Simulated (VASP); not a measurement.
Method: PBEsol GGA, VASP's PBE PAW potentials (set 64) (plane waves; VASP).

VASP input:

### INCAR
```
ALGO = Normal
EDIFF = 1E-6
ENCUT = 400
GGA = PS
ISIF = 2
ISMEAR = 0
LASPH = T
LCHARG = F
LMAXMIX = 4
LORBIT = 11
LREAL = F
LWAVE = T
NELM = 100
PREC = Accurate
SIGMA = 0.05
SYSTEM = GaP
```

### KPOINTS
```
K-points
0
Gamma
4 6 6
```

File KPOINTS_OPT:
```
k-points along high-symmetry lines
15
Line-mode
Reciprocal
  0.000000   0.000000   0.000000 ! GAMMA
  0.500000   0.500000   0.000000 ! S

  0.000000   0.000000   0.000000 ! GAMMA
  0.000000   0.000000   0.500000 ! Z

  0.000000   0.000000   0.000000 ! GAMMA
  0.500000   0.000000   0.000000 ! X

  0.000000   0.000000   0.000000 ! GAMMA
  0.000000   0.500000   0.000000 ! Y

  0.000000   0.000000   0.000000 ! GAMMA
  0.500000   0.000000   0.500000 ! U

  0.000000   0.000000   0.000000 ! GAMMA
  0.000000   0.500000   0.500000 ! T

  0.500000   0.500000   0.000000 ! S
  0.500000   0.500000   0.500000 ! R

  0.000000   0.000000   0.500000 ! Z
  0.500000   0.500000   0.500000 ! R
```

### POSCAR
```
GaP
5.3101780
  1.0000000539   0.0000000000   0.0000000000
  0.0000000000   0.7099707324   0.0000000000
  0.0000000000   0.0000000000   0.7337538290
Ga P
2 2
Direct
  0.0026550550   0.0000000000   0.0000000000
  0.5026550550   0.5000000000   0.5000000000
  0.2473449450   0.0000000000   0.5000000000
  0.7473449450   0.5000000000   0.0000000000
```

POTCAR, in this order: Ga_d P (PBE.64 set). Program: vasp_std.

Output of the run:

OUTCAR:
```
 ion  position               nearest neighbor table
   1  0.003  0.000  0.000-   4 2.32   4 2.32   3 2.34   3 2.34
   2  0.503  0.500  0.500-   3 2.32   3 2.32   4 2.34   4 2.34
   3  0.247  0.000  0.500-   2 2.32   2 2.32   1 2.34   1 2.34
   4  0.747  0.500  0.000-   1 2.32   1 2.32   2 2.34   2 2.34
  LATTYP: Found a simple orthorhombic cell.
 ALAT       =     3.7700709637
 B/A-ratio  =     1.0334987001
 C/A-ratio  =     1.4085088418
 Subroutine PRICEL returns following result:
  LATTYP: Found a body centered orthorhombic cell.
 ALAT       =     3.7700709637
 B/A-ratio  =     1.0334987001
 C/A-ratio  =     1.4085088418
 Subroutine GETGRP returns: Found  4 space group operations
The static configuration has the point symmetry C_2v.
The dynamic configuration has the point symmetry C_2v.
 Subroutine INISYM returns: Found  4 space group operations
 Subroutine IBZKPT returns following result:
 Found     48 irreducible k-points:

 Following reciprocal coordinates:
            Coordinates               Weight
  0.000000  0.000000  0.000000      1.000000
  0.250000  0.000000  0.000000      2.000000
...
```

OSZICAR:
```
       N       E                     dE             d eps       ncg     rms          rms(c)
DAV:   1     0.207819225269E+03    0.20782E+03   -0.15757E+04  2174   0.210E+03
DAV:   2     0.221498788725E+01   -0.20560E+03   -0.20075E+03  2306   0.417E+02
DAV:   3    -0.197336778343E+02   -0.21949E+02   -0.21591E+02  2490   0.117E+02
DAV:   4    -0.203816569928E+02   -0.64798E+00   -0.64704E+00  2708   0.216E+01
DAV:   5    -0.203955742323E+02   -0.13917E-01   -0.13914E-01  2700   0.279E+00    0.612E+00
DAV:   6    -0.198770807115E+02    0.51849E+00   -0.10260E+00  3020   0.172E+01    0.370E+00
DAV:   7    -0.197953474569E+02    0.81733E-01   -0.42356E-01  2480   0.416E+00    0.141E+00
DAV:   8    -0.197914749649E+02    0.38725E-02   -0.72982E-02  2598   0.397E+00    0.286E-01
DAV:   9    -0.197911377016E+02    0.33726E-03   -0.92433E-03  2594   0.194E+00    0.774E-02
DAV:  10    -0.197911532868E+02   -0.15585E-04   -0.10556E-03  2678   0.369E-01    0.396E-02
DAV:  11    -0.197912115805E+02   -0.58294E-04   -0.23177E-04  2890   0.148E-01    0.261E-02
DAV:  12    -0.197912067557E+02    0.48248E-05   -0.37005E-05  2498   0.581E-02    0.207E-02
DAV:  13    -0.197912068543E+02   -0.98607E-07   -0.83125E-07  1722   0.798E-03
   1 F= -.19791207E+02 E0= -.19791207E+02  d E =-.237813E-14
       N       E                     dE             ncg
       N       E                     dE             ncg
       N       E                     dE             ncg
```

### OUTCAR
```
------------------------ aborting loop because EDIFF is reached ----------------------------------------
  FORCE on cell =-STRESS in cart. coord.  units (eV):
  Direction    XX          YY          ZZ          XY          YZ          ZX
  --------------------------------------------------------------------------------------
  Total        1.5685077      2.0540221     -0.1298499      0.0000000      0.0000000      0.0000000
  in kB       32.2165589     42.1888419     -2.6670689      0.0000000      0.0000000      0.0000000
  external PRESSURE =      23.9127773 kB  Pullay stress =       0.0000000 kB
  volume of cell :       78.00
      direct lattice vectors                 reciprocal lattice vectors
     5.310178286  0.000000000  0.000000000     0.188317594  0.000000000  0.000000000
     0.000000000  3.770070964  0.000000000     0.000000000  0.265246997  0.000000000
     0.000000000  0.000000000  3.896363440     0.000000000  0.000000000  0.256649570
  FREE ENERGIE OF THE ION-ELECTRON SYSTEM (eV)
  ---------------------------------------------------
  free  energy   TOTEN  =       -19.7912068543 eV

  energy  without entropy=      -19.7912068543  energy(sigma->0) =      -19.79120685

 total charge

# of ion       s       p       d       tot
------------------------------------------
    1        0.867   0.894  10.020  11.781
    2        0.867   0.894  10.020  11.781
    3        1.016   1.531   0.000   2.547
    4        1.016   1.531   0.000   2.547
--------------------------------------------------
tot          3.766   4.850  20.040  28.657
```
(Selected blocks of OUTCAR.)

The compound is GaP in the zinc blende structure. This is a periodic bulk cell without vacuum, strained like a (110) film: the first two axes lie in the plane and are held at a nominal strain of -2 % each, and the third is the film's normal. The strains are counted from a computed cell that is itself slightly off cubic, so the ratio of the first two axes isn't exactly √2.
